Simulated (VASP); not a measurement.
A convergence study with VASP on Al (fcc): a few settings are varied, all else stays as given below, so the limit is that of these other settings.

```xyz
1
Lattice="0.0000 2.0250 2.0250 2.0250 0.0000 2.0250 2.0250 2.0250 0.0000" Properties=species:S:1:pos:R:3 pbc="T T T"
Al     0.0000     0.0000     0.0000
```

Method: PBE GGA, VASP's PBE PAW potentials (set 64) (plane waves; VASP). The last row used: 550 eV cut-off, 23×23×23 Γ-centred mesh, second-order Methfessel-Paxton smearing of 0.40 eV, potentials Al. E is the energy extrapolated to zero smearing, not the free energy at the given SIGMA; the pressure is that of the smeared free energy.

```json
[
 {"setting": "ISMEAR = -1, SIGMA = 0.01, 8×8×8 mesh", "E (eV/atom)": "-3.7388", "pressure (GPa)": "-0.47", "irreducible k-points": "29"},
 {"setting": "ISMEAR = -1, SIGMA = 0.2, 8×8×8 mesh", "E (eV/atom)": "-3.7400", "pressure (GPa)": "-0.40", "irreducible k-points": "29"},
 {"setting": "ISMEAR = 0, SIGMA = 0.01, 8×8×8 mesh", "E (eV/atom)": "-3.7385", "pressure (GPa)": "-0.47", "irreducible k-points": "29"},
 {"setting": "ISMEAR = 0, SIGMA = 0.2, 8×8×8 mesh", "E (eV/atom)": "-3.7411", "pressure (GPa)": "-0.49", "irreducible k-points": "29"},
 {"setting": "ISMEAR = 1, SIGMA = 0.01, 8×8×8 mesh", "E (eV/atom)": "-3.7385", "pressure (GPa)": "-0.47", "irreducible k-points": "29"},
 {"setting": "ISMEAR = 1, SIGMA = 0.2, 8×8×8 mesh", "E (eV/atom)": "-3.7401", "pressure (GPa)": "-0.50", "irreducible k-points": "29"},
 {"setting": "ISMEAR = 2, SIGMA = 0.01, 8×8×8 mesh", "E (eV/atom)": "?", "pressure (GPa)": "-0.47", "irreducible k-points": "29"},
 {"setting": "ISMEAR = 2, SIGMA = 0.2, 8×8×8 mesh", "E (eV/atom)": "-3.7396", "pressure (GPa)": "-0.47", "irreducible k-points": "29"},
 {"setting": "ISMEAR = -1, SIGMA = 0.05, 17×17×17 mesh", "E (eV/atom)": "-3.7478", "pressure (GPa)": "-0.60", "irreducible k-points": "165"},
 {"setting": "ISMEAR = -1, SIGMA = 0.2, 17×17×17 mesh", "E (eV/atom)": "-3.7479", "pressure (GPa)": "-0.40", "irreducible k-points": "165"},
 {"setting": "ISMEAR = 0, SIGMA = 0.05, 17×17×17 mesh", "E (eV/atom)": "-3.7475", "pressure (GPa)": "-0.59", "irreducible k-points": "165"},
 {"setting": "ISMEAR = 0, SIGMA = 0.2, 17×17×17 mesh", "E (eV/atom)": "-3.7483", "pressure (GPa)": "-0.58", "irreducible k-points": "165"},
 {"setting": "ISMEAR = 1, SIGMA = 0.05, 17×17×17 mesh", "E (eV/atom)": "-3.7474", "pressure (GPa)": "-0.58", "irreducible k-points": "165"},
 {"setting": "ISMEAR = 1, SIGMA = 0.2, 17×17×17 mesh", "E (eV/atom)": "-3.7479", "pressure (GPa)": "-0.62", "irreducible k-points": "165"},
 {"setting": "ISMEAR = 2, SIGMA = 0.05, 17×17×17 mesh", "E (eV/atom)": "-3.7474", "pressure (GPa)": "-0.57", "irreducible k-points": "165"},
 {"setting": "ISMEAR = 2, SIGMA = 0.2, 17×17×17 mesh", "E (eV/atom)": "-3.7477", "pressure (GPa)": "-0.62", "irreducible k-points": "165"},
 {"setting": "ISMEAR = -1, SIGMA = 0.05, 23×23×23 mesh", "E (eV/atom)": "-3.7449", "pressure (GPa)": "-0.57", "irreducible k-points": "364"},
 {"setting": "ISMEAR = -1, SIGMA = 0.4, 23×23×23 mesh", "E (eV/atom)": "-3.7459", "pressure (GPa)": "0.18", "irreducible k-points": "364"},
 {"setting": "ISMEAR = 0, SIGMA = 0.05, 23×23×23 mesh", "E (eV/atom)": "-3.7450", "pressure (GPa)": "-0.61", "irreducible k-points": "364"},
 {"setting": "ISMEAR = 0, SIGMA = 0.4, 23×23×23 mesh", "E (eV/atom)": "?", "pressure (GPa)": "-0.47", "irreducible k-points": "364"},
 {"setting": "ISMEAR = 1, SIGMA = 0.05, 23×23×23 mesh", "E (eV/atom)": "-3.7450", "pressure (GPa)": "-0.63", "irreducible k-points": "364"},
 {"setting": "ISMEAR = 1, SIGMA = 0.4, 23×23×23 mesh", "E (eV/atom)": "-3.7448", "pressure (GPa)": "-0.59", "irreducible k-points": "364"},
 {"setting": "ISMEAR = 2, SIGMA = 0.05, 23×23×23 mesh", "E (eV/atom)": "-3.7450", "pressure (GPa)": "-0.64", "irreducible k-points": "364"},
 {"setting": "ISMEAR = 2, SIGMA = 0.4, 23×23×23 mesh", "E (eV/atom)": "-3.7447", "pressure (GPa)": "-0.58", "irreducible k-points": "364"}
]
```

Question: Fill in the missing entries.

Answer: 
- ISMEAR = 0, SIGMA = 0.4, 23×23×23 mesh, E (eV/atom): -3.7452
- ISMEAR = 2, SIGMA = 0.01, 8×8×8 mesh, E (eV/atom): -3.7384

Left out are rungs that failed or repeat a setting and relaxations that didn't move; long series are thinned to 24 rows.

The compound is Al in the fcc structure. The cell was not relaxed at this level.
